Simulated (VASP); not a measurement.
Level of theory: PBEsol GGA, VASP's PBE PAW potentials (set 64) (plane waves; VASP 6.6.1).

The input files of a VASP run:

INCAR:
```
ALGO = Normal
EDIFF = 1E-7
ENCUT = 520
GGA = PS
ICHARG = 11
ISMEAR = 0
LASPH = T
LCHARG = F
LMAXMIX = 6
LORBIT = 11
LREAL = F
LWAVE = F
NELM = 100
PREC = Accurate
SIGMA = 0.05
SYSTEM = TmN
```

KPOINTS:
```
k-points along high-symmetry lines
15
Line-mode
Reciprocal
  0.000000   0.000000   0.000000 ! GAMMA
  0.500000   0.000000   0.500000 ! X

  0.500000   0.000000   0.500000 ! X
  0.625000   0.250000   0.625000 ! U

  0.375000   0.375000   0.750000 ! K
  0.000000   0.000000   0.000000 ! GAMMA

  0.000000   0.000000   0.000000 ! GAMMA
  0.500000   0.500000   0.500000 ! L

  0.500000   0.500000   0.500000 ! L
  0.500000   0.250000   0.750000 ! W

  0.500000   0.250000   0.750000 ! W
  0.500000   0.000000   0.500000 ! X
```

**POSCAR**
```
TmN
4.7587270
  0.0000000000   0.4999999735   0.4999999735
  0.4999999735   0.0000000000   0.4999999735
  0.4999999735   0.4999999735   0.0000000000
Tm N
1 1
Direct
  0.0000000000   0.0000000000   0.0000000000
  0.5000000000   0.5000000000   0.5000000000
```

POTCAR, in this order: Tm_3 N (PBE.64 set). Program: vasp_std. Read from the step before: CHGCAR.

What VASP printed:

### OSZICAR
```
       N       E                     dE             d eps       ncg     rms          rms(c)
DAV:   1     0.651711769961E+02    0.65171E+02   -0.68646E+03  2004   0.128E+03
DAV:   2    -0.781060788624E+01   -0.72982E+02   -0.68710E+02  2273   0.312E+02
DAV:   3    -0.145675128034E+02   -0.67569E+01   -0.61794E+01  3159   0.684E+01
DAV:   4    -0.147698295817E+02   -0.20232E+00   -0.19843E+00  3014   0.931E+00
DAV:   5    -0.147731018743E+02   -0.32723E-02   -0.32226E-02  2675   0.942E-01
DAV:   6    -0.147731884838E+02   -0.86610E-04   -0.86565E-04  2963   0.134E-01
DAV:   7    -0.147731898281E+02   -0.13443E-05   -0.13442E-05  2824   0.138E-02
DAV:   8    -0.147731898378E+02   -0.97168E-08   -0.10283E-07  2440   0.131E-03
   1 F= -.14773190E+02 E0= -.14771054E+02  d E =-.427127E-02
```

OUTCAR:
```
 val. band max:        3.9085319284   @ k =   0.4643   0.0000   0.4643

 cond. band min:       3.9329038361   @ k =   0.5089   0.0179   0.5089



 k-point     1 :       0.0000    0.0000    0.0000
  band No.  band energies     occupation
      1     -19.0533      2.00000
      2     -19.0533      2.00000
      3     -19.0533      2.00000
      4      -9.6566      2.00000
      5       3.8976      1.32119
      6       3.8976      1.32119
      7       3.8976      1.32118
      8       7.2544      0.00000
      9       7.2544      0.00000
     10       7.2544      0.00000
     11       7.8607      0.00000

 k-point     2 :       0.0357    0.0000    0.0357
  band No.  band energies     occupation
      1     -19.0693      2.00000
      2     -19.0576      2.00000
      3     -19.0576      2.00000
      4      -9.6200      2.00000
      5       3.6796      2.00000
      6       3.8614      1.85001
      7       3.8614      1.85000
      8       7.1804      0.00000
      9       7.3534      0.00000
     10       7.3534      0.00000
     11       7.9768      0.00000

 k-point     3 :       0.0714    0.0000    0.0714
  band No.  band energies     occupation
      1     -19.1155      2.00000
      2     -19.0703      2.00000
      3     -19.0703      2.00000
      4      -9.5151      2.00000
      5       3.1513      2.00000
      6       3.7671      1.99996
      7       3.7671      1.99996
      8       6.9733      0.00000
      9       7.6341      0.00000
     10       7.6341      0.00000
     11       8.2118      0.00000

 k-point     4 :       0.1071    0.0000    0.1071
  band No.  band energies     occupation
      1     -19.1870      2.00000
      2     -19.0908      2.00000
      3     -19.0908      2.00000
      4      -9.3560      2.00000
      5       2.5145      2.00000
      6       3.6459      2.00000
      7       3.6459      2.00000
      8       6.6690      0.00000
      9       8.0596      0.00000
     10       8.0596      0.00000
...
```

The 4f electrons are frozen in the core of the lanthanide potential, so 4f levels, which can set the real gap, and their magnetism are missing. The density is held fixed in this step, so its total energy and stress have no physical meaning. At this level TmN comes out as a metal: the "val. band max" and "cond. band min" lines give only the levels just below and above the Fermi level on this path, not the edges of a gap.

The structure comes from a measured TmN entry (Fm-3m) of the Crystallography Open Database, whose conditions weren't checked. It was relaxed first.
